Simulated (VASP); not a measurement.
Level of theory: PBEsol GGA, VASP's PBE PAW potentials (set 64) (plane waves; VASP). Each cell was relaxed at this level, without spin-orbit coupling.

**Question.** Which of these comes out without a gap?
A) Na2S, Fm-3m (225)
B) MoTe2, P6_3/mmc (194)
C) Rh, Fm-3m (225)
D) TlF, Pbcm (57)

**Answer.** C, Rh, Fm-3m (225). The others have gaps of 0.72 eV (MoTe2, P6_3/mmc (194)), 2.77 eV (TlF, Pbcm (57)), 2.43 eV (Na2S, Fm-3m (225)).
